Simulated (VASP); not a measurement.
Output of a VASP run:

OSZICAR:
```
       N       E                     dE             d eps       ncg     rms          rms(c)
DAV:   1     0.936759620775E+02    0.93676E+02   -0.57769E+03   960   0.102E+03
DAV:   2     0.198967797596E+01   -0.91686E+02   -0.87281E+02  1468   0.160E+02
DAV:   3    -0.549387697163E+01   -0.74836E+01   -0.74691E+01  1220   0.544E+01
DAV:   4    -0.559841291085E+01   -0.10454E+00   -0.10451E+00  1160   0.810E+00
DAV:   5    -0.559986387148E+01   -0.14510E-02   -0.14509E-02  1232   0.987E-01    0.155E+00
DAV:   6    -0.545972800266E+01    0.14014E+00   -0.18682E-01  1080   0.194E+00    0.117E+00
DAV:   7    -0.542870872266E+01    0.31019E-01   -0.15684E-01  1148   0.184E+00    0.619E-01
DAV:   8    -0.543260802017E+01   -0.38993E-02   -0.11690E-02  1100   0.692E-01    0.712E-02
DAV:   9    -0.543307428834E+01   -0.46627E-03   -0.15991E-03  1164   0.237E-01    0.810E-02
DAV:  10    -0.543314840993E+01   -0.74122E-04   -0.13238E-04  1100   0.858E-02    0.147E-02
DAV:  11    -0.543314501285E+01    0.33971E-05   -0.38257E-05  1192   0.286E-02    0.572E-03
DAV:  12    -0.543314614497E+01   -0.11321E-05   -0.49923E-06  1136   0.152E-02    0.128E-03
DAV:  13    -0.543314619162E+01   -0.46645E-07   -0.80800E-08   880   0.239E-03
   1 F= -.54331462E+01 E0= -.54331462E+01  d E =-.329192E-11
```

OUTCAR:
```
------------------------ aborting loop because EDIFF is reached ----------------------------------------
  FORCE on cell =-STRESS in cart. coord.  units (eV):
  Direction    XX          YY          ZZ          XY          YZ          ZX
  --------------------------------------------------------------------------------------
  Total       -0.0865094     -0.5101418     -0.0865094      0.0000000      0.0000000      0.0000000
  in kB       -1.3095707     -7.7224770     -1.3095707      0.0000000      0.0000000      0.0000000
  external PRESSURE =      -3.4472062 kB  Pullay stress =       0.0000000 kB
  volume of cell :      105.84
      direct lattice vectors                 reciprocal lattice vectors
     4.668784599  0.000000000  0.000000000     0.214188506  0.000000000  0.000000000
     0.000000000  4.855535983  0.000000000     0.000000000  0.205950487  0.000000000
     0.000000000  0.000000000  4.668784599     0.000000000  0.000000000  0.214188506
 POSITION                                       TOTAL-FORCE (eV/Angst)
 -----------------------------------------------------------------------------------
      0.00000      0.00000      0.00000         0.000000      0.000000      0.000000
      2.33439      2.42777      2.33439         0.000000      0.000000      0.000000
 -----------------------------------------------------------------------------------
    total drift:                               -0.000000      0.000000      0.000000
  FREE ENERGIE OF THE ION-ELECTRON SYSTEM (eV)
  ---------------------------------------------------
  free  energy   TOTEN  =        -5.4331461916 eV

  energy  without entropy=       -5.4331461916  energy(sigma->0) =       -5.43314619
```
(Selected blocks of OUTCAR.)

POSCAR:
```
CsI
1
    4.6687845990     0.0000000000     0.0000000000
    0.0000000000     4.8555359830     0.0000000000
    0.0000000000     0.0000000000     4.6687845990
Cs I
1 1
Direct
  0.0000000000   0.0000000000   0.0000000000
  0.5000000000   0.5000000000   0.5000000000
```

Task: Write an INCAR and KPOINTS that could have produced this output.

Result: Several could match; the one computed here: the input of the run itself, PBE GGA, plane waves, VASP's PBE PAW potentials (set 64).

### INCAR
```
! general
SYSTEM  = CsI
PREC    = Accurate
ENCUT   = 480
LREAL   = .FALSE.
LASPH   = .TRUE.

! electronic loop
EDIFF   = 1E-7
NELM    = 100
ALGO    = Normal
LMAXMIX = 4

! smearing
ISMEAR  = 0
SIGMA   = 0.05

! functional
GGA     = PE

! ions
ISIF    = 2

! output
LWAVE   = .FALSE.
LCHARG  = .FALSE.
```

File KPOINTS:
```
kpoints
0
Gamma
 6 6 6
```

POTCAR, in this order: Cs_sv I (PBE.64 set). Program: vasp_std.

The compound is CsI in the CsCl type structure. This cell was strained or had an atom moved on purpose.
